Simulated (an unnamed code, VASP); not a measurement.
# SnTeSe in two plane-wave programs

One calculation is typed for both programs; each brings its own data sets. How far apart do they land? The cell is taken from a series of runs on this material, whose earlier steps may have relaxed, scaled, displaced or heated it; both programs get it as it stands.

Calculated with the unnamed code; plane waves, with VASP 6.6.1 beside it; PBE.

## Step 1: The starting structure

The cell holds 3 atoms: 1 Sn, 1 Se and 1 Te. Cell: a = 4.192 Å, b = 4.192 Å, c = 30.000 Å, α = 90.0°, β = 90.0°, γ = 120.0°. Vacuum lies along c.

## Step 2: unnamed code: zone-centre phonons, PBE

The unnamed code runs on its PAW soft_1 files.

Second derivatives magnify differences that forces hide, and they need a tight electronic threshold.

The input, input.yaml:

```yaml
crystal:
  lattice:
    - [4.1922428927, 0.0, 0.0]
    - [-2.0961214463, 3.6305888439, 0.0]
    - [0.0, 0.0, 30.0]
  atoms:
    - { symbol: Sn, position: [0.0, 0.0, 0.334773247] }
    - { symbol: Se, position: [0.3333333333, 0.6666666667, 0.3850708312] }
    - { symbol: Te, position: [0.6666666667, 0.3333333333, 0.2768225883] }
  periodic: [true, true, false]
kpoints:
  mp_grid: { grid: [12, 12, 1] }
hamiltonian:
  xc: pbe
  pseudopotentials: { kind: paw, paw: { folder: soft_1 } }
scf:
  occupations: { method: methfessel_paxton, width: 0.2 }
output:
  eigenvalues: true
phonons:
  method: dfpt
```

Launch:

```bash
dft run input.yaml --threads 8 --pin off --max-ram 16384MiB --backend cpu --events-out ev --progress --plain --runs-dir out
```

Numbers of over 12 decimals in the logs are rounded to 6 here.

What it wrote:

```text
Engine: dft, x86_64-unknown-linux-gnu
Pseudopotentials: kind: paw
Pseudopotential: Sn, paw, valence charge 14, recommended cutoff 420 eV (normal), soft_1/Sn.paw
Pseudopotential: Se, paw, valence charge 16, recommended cutoff 420 eV (normal), soft_1/Se.paw
Pseudopotential: Te, paw, valence charge 16, recommended cutoff 420 eV (normal), soft_1/Te.paw
Functional definition: PBE
  parameter kappa = 0.804
  parameter beta = 0.066725
  exchange = pbe_x(kappa = kappa, mu = beta*pi^2/3)
  correlation = pbe_c(beta = beta)
Crystal: 3 atoms, lattice volume = 456.609 Å³
Basis set: ecut = 420 eV, 8783 PW (Γ), exchange–correlation on 60×60×432 points (8 copies of the dense FFT grid, shifted against one another)
Bands: 28, of which v1, the nominal top of the filled ones, is band 23 counted from 1 (22 counted from 0)
Symmetry: 6 space group operations
k-points: 43 of 144 (irreducible under 2 space group operations, time reversal used)
Non-local potential: Sn, projectors of the file, l = 0: 2, l = 1: 2, l = 2: 2, l = 3: 1
Non-local potential: Se, projectors of the file, l = 0: 2, l = 1: 2, l = 2: 3, l = 3: 1
Non-local potential: Te, projectors of the file, l = 0: 2, l = 1: 2, l = 2: 2, l = 3: 1
PAW form: soft (Blöchl's): semilocal exchange-correlation on the pseudo side does not see the compensation charge
PAW one-centre angular grid: Sn, 590 points (default); XC on 64 Gauss nodes
PAW one-centre angular grid: Se, 590 points (default); XC on 64 Gauss nodes
PAW one-centre angular grid: Te, 590 points (default); XC on 64 Gauss nodes
Initial density: superposition of atomic densities (neutral atoms: chi_scale 0, normalization atom)
Initial wavefunctions: pseudopotential atomic-orbital guess
Functional: x = pbe(κ = 0.804, μ = 0.219515), c = pbe(β = 0.066725)
iter 1 solved again at ethr=2.38e-3 eV; its pass at ethr=3.10e-3 eV (dr2=1.09e0 eV) is discarded
SCF iter   1: F=—  HF=-18474.081457 eV  |F-HF|=—  |Δ(HF+E_count)|=         —  Δρ=1.11e-2  dr2=1.10e0  ethr=2.38e-3  ⟨swp⟩=1.1  Hψ=9233  notcnv=0
preconditioner: auto → LDOS  [insulator: Δε(μ)=0.267 eV  Ē_g=8.750 eV  σ=0.200 eV  W_gap=0.89  n_scr=58 (ndim 8)  ℏωp=7.0 eV  f_vac=0.760  D(μ)=0.21/eV (n_scr^D=2)  ε∞_Penn≈1.6  β→1.0]
SCF iter   2: F=—  HF=-18474.751366 eV  |F-HF|=—  |Δ(HF+E_count)|=   6.70e-1  S|Δr|=    0.00e0  Δρ=1.53e-2  dr2=7.46e0  ethr=2.38e-3  ⟨swp⟩=4.6  Hψ=3352  notcnv=0  defer=15  recentre
SCF iter   3: F=—  HF=-18473.862027 eV  |F-HF|=—  |Δ(HF+E_count)|=   8.89e-1  S|Δr|=    0.00e0  Δρ=4.35e-3  dr2=1.10e-1  ethr=2.38e-3  ⟨swp⟩=4.7  Hψ=2826  notcnv=0  defer=18
SCF iter   4: F=—  HF=-18473.849131 eV  |F-HF|=—  |Δ(HF+E_count)|=   1.29e-2  S|Δr|=    0.00e0  Δρ=7.61e-4  dr2=1.94e-2  ethr=2.39e-4  ⟨swp⟩=2.8  Hψ=2109  notcnv=0  defer=18
SCF iter   5: F=—  HF=-18473.846035 eV  |F-HF|=—  |Δ(HF+E_count)|=   3.10e-3  S|Δr|=    0.00e0  Δρ=3.07e-4  dr2=8.93e-4  ethr=4.21e-5  ⟨swp⟩=3.1  Hψ=2160  notcnv=0  defer=18
SCF iter   6: F=—  HF=-18473.846158 eV  |F-HF|=—  |Δ(HF+E_count)|=   1.23e-4  S|Δr|=    0.00e0  Δρ=1.70e-4  dr2=5.44e-4  ethr=1.94e-6  ⟨swp⟩=3.0  Hψ=2380  notcnv=0  defer=18
SCF iter   7: F=—  HF=-18473.846054 eV  |F-HF|=—  |Δ(HF+E_count)|=   1.04e-4  S|Δr|=    0.00e0  Δρ=5.58e-5  dr2=2.23e-5  ethr=1.18e-6  ⟨swp⟩=2.5  Hψ=1660  notcnv=0  defer=18
SCF iter   8: F=—  HF=-18473.846053 eV  |F-HF|=—  |Δ(HF+E_count)|=   1.28e-6  S|Δr|=    0.00e0  Δρ=1.95e-5  dr2=2.04e-6  ethr=4.85e-8  ⟨swp⟩=3.0  Hψ=2424  notcnv=0  defer=18
SCF iter   9: F=—  HF=-18473.845997 eV  |F-HF|=—  |Δ(HF+E_count)|=   5.65e-5  S|Δr|=    0.00e0  Δρ=4.71e-6  dr2=7.29e-8  ethr=4.44e-9  ⟨swp⟩=3.2  Hψ=1940  notcnv=0  defer=18
SCF iter  10: F=—  HF=-18473.845997 eV  |F-HF|=—  |Δ(HF+E_count)|=   1.22e-7  S|Δr|=    0.00e0  Δρ=8.85e-7  dr2=6.26e-9  ethr=1.58e-10  ⟨swp⟩=2.6  Hψ=2337  notcnv=0  defer=18
SCF iter  11: F=—  HF=-18473.845997 eV  |F-HF|=—  |Δ(HF+E_count)|=   1.29e-8  S|Δr|=    0.00e0  Δρ=3.21e-7  dr2=2.12e-9  ethr=1.36e-11  ⟨swp⟩=3.4  Hψ=2186  notcnv=0  defer=18
SCF iter  12: F=—  HF=-18473.845997 eV  |F-HF|=—  |Δ(HF+E_count)|=  5.60e-10  S|Δr|=    0.00e0  Δρ=8.76e-8  dr2=2.00e-11  ethr=4.61e-12  ⟨swp⟩=2.1  Hψ=1414  notcnv=0  defer=18
SCF iter  13: F=-18473.845997 eV  HF=-18473.845997 eV  |F-HF|=2.40e-10  |Δ(HF+E_count)|=   1.06e-9  S|Δr|=    0.00e0  Δρ=2.70e-8  dr2=2.76e-12  ethr=1.00e-12  ⟨swp⟩=17.3  Hψ=8413  notcnv=0
SCF 1 converged in 13 iterations: F = -18473.845997 eV  dr2 = 2.76e-12
  greatest PAW one-centre occupation: 1.000 electrons in one spin orbital (limit 2), on the Se atom at site 1 (counted from 0), in its partial waves of l = 2
DFPT response loops at Γ: preconditioner auto → none (partly filled bands, converged f_vac=0.764); β = 0.50; Broyden in place of MSR1
SCF converged after 13 iterations
Stability not checked: this state was not tested for a lower state beside it, because cold or Methfessel-Paxton smearing, or corrected tetrahedra, fill the levels in a way that the test cannot read (fill_not_monotonic; see scf.lower_state_search)
Free energy (F): -18473.845997 eV
Harris-Foulkes:  -18473.845997 eV  (|F-HF|=2.40e-10)
Internal energy: -18473.852596 eV  (E = F + TS)
E sigma→0 (E₀):  -18473.847647 eV
Entropy (-TS):   0.006600 eV (2.200 meV/atom)
Fermi energy:    -5.659489 eV
Step filling:    the computed levels leave a gap of 0.2308 eV = 1.2 smearing widths at the electron count; against every level under it full and every level over it empty, smearing changes F+E_penalty+E_count by +2.598 meV and its σ→0 estimate by +0.948 meV
--- Per-component energies (eV) ---
  E_band       = -1378.456434
  E_kinetic    = 447.261278
  E_local      = -79085.554369  (includes V_loc(G=0)·N_el)
  E_nonlocal   = -143.534938
  E_hartree    = 39291.401818
  E_xc         = -330.536627
  E_vxc        = -268.722900  (∫ρ·V_xc dr)
  E_paw        = -11172.618883  (= ΣΔE_a)
  E_vpaw       = -910.709076  (= ΣTr[D̂ρ^β])
  E_aug_tail   = 0.000024  (compensation charges beyond the density's cutoff)
  E_ewald      = 32519.729100
  E_smearing   = 0.006600  (= −TS)
  E_closure    = -0.000000  (closes the sum)
  Σ components = -18473.845997   (vs F -18473.845997, Δ=0.00e0)
--- Band table (eV; the first three rows and the last of 43) ---
  k-point 0: bands = [... 19 lower, -6.7464, -6.5224, -5.7777, -5.7777, -5.1952, -3.2987, -2.1930, -2.1930, ... 1 higher]
  k-point 1: bands = [... 19 lower, -6.8842, -6.5053, -6.1934, -5.7712, -4.8244, -2.9446, -2.2159, -2.0550, ... 1 higher]
  k-point 2: bands = [... 19 lower, -7.1922, -6.8920, -6.4342, -5.8008, -4.4931, -2.7584, -1.7092 (-1.7092°), -1.6208, ... 1 higher]
  k-point 42: bands = [... 19 lower, -8.7308, -7.9782, -6.7321, -6.1185, -4.5109, -1.6307, -0.8734, -0.5733, ... 1 higher]
  ° read free of the cell's end (the report's vacuum.weakly_bound_levels)
--- Phonons (Γ-DFPT): 6 representative perturbations + reference, on 43 of 144 k-points (Σ response iterations 23) ---
  k mesh reduced under 2 symmetry operations, with k and −k counted as one. Each operation leaves every solved perturbation unchanged. A smaller set is not used because it would not reduce the number of displacements times k-points to solve
  ASR residual: 1.757e-4 → 0.000e0 eV/Å²; symmetrization residual: 1.981e-5 eV/Å²
  ASR residual per site (eV/Å²): 1.76e-4 3.65e-5 8.17e-5
  Γ frequencies (cm⁻¹): 0.00 0.00 0.00 76.19 76.19 100.27 100.27 132.38 199.76
  non-analytic LO–TO correction: not included (Born effective charges unavailable; polar crystals: no LO–TO splitting at Γ)
```

Elapsed: 44 s, on 8 threads of AMD EPYC 7B13 (Zen 3), shared host; peak memory 2.5 GiB.

The column dr2 measures how far the density is from self-consistency, as an energy; F and HF (Harris–Foulkes) agree once it is small.

(Part 1 of 2 ends here.)

[Lines on the potential files, build, host, timing and source positions are cut from VASP's logs without a mark.]

[Logs are printed without paths, hosts, clocks, repeated set-up lines and the standing remarks that a program may print on its own settings, such as how far it seeks lower states.]

[Hosts, paths, dates, database ids (printed as entryN), source tags and the programs' standing remarks are cut or masked in the printed files.]

[VASP runs that did not converge can be left out without a line of their own.]
